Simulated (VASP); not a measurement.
Input of a VASP 6.6.1 run:

INCAR

```
SYSTEM = Si4BBr2
PREC = Accurate
ENCUT = 520
EDIFF = 1E-6
ISMEAR = 0
SIGMA = 0.1
LREAL = .False.
LASPH = .True.
NELM = 100
ALGO = Fast
ISIF = 2
LWAVE = .False.
LCHARG = .False.
GGA = PE
NBANDS = 26
```

KPOINTS

```
regular mesh
0
Gamma
  12 12 4
  0 0 0
```

Contents of POSCAR:

```
Si4BBr2
1.0
    3.6762355088      0.0000000000      0.0000000000
   -1.8381177544      3.1837133409      0.0000000000
    0.0000000000      0.0000000000     13.9510105075
Si B Br
4 1 2
Direct
    0.3333333333      0.6666666667      0.5628553438
    0.6666666667      0.3333333333      0.4371446562
    0.3333333333      0.6666666667      0.0239077046
    0.6666666667      0.3333333333      0.9760922954
    0.0000000000      0.0000000000      0.5000000000
    0.6666666667      0.3333333333      0.2760600769
    0.3333333333      0.6666666667      0.7239399231
```

Potentials or basis: VASP PAW PBE potentials, release 64 (Si, B, Br).

Command:

```bash
$ cat potpaw_PBE.64/Si/POTCAR potpaw_PBE.64/B/POTCAR potpaw_PBE.64/Br/POTCAR > POTCAR
$ mpirun -np 1 vasp_std > vasp.out
```

Question: What does it give for the pressure?

Answer: 0.0 GPa.

Question: Estimate the band gap on the k mesh.

Answer: None (metal or under the smearing width).

Question: What does it give for the largest force?

Answer: 0.016 eV/Å.

Forces in eV/Å, atoms in the order of the input:
```
Si   0.000  0.000 -0.007
Si   0.000  0.000  0.007
Si   0.000  0.000 -0.016
Si   0.000  0.000  0.016
B    0.000  0.000  0.000
Br   0.000  0.000 -0.001
Br   0.000  0.000  0.001
```

Caveat: this functional lacks dispersion, which binds the layers, so the pressure and a relaxed spacing across them are unreliable; an odd number of electrons without spin polarisation forces a metal; a magnetic or distorted state may lie lower.

Cost: the PBE single point behind this (7 atoms in its input) needed 3.5 min (wall time) on one MPI rank of Intel Xeon Platinum 8488C (Sapphire Rapids). The host was shared with other jobs.
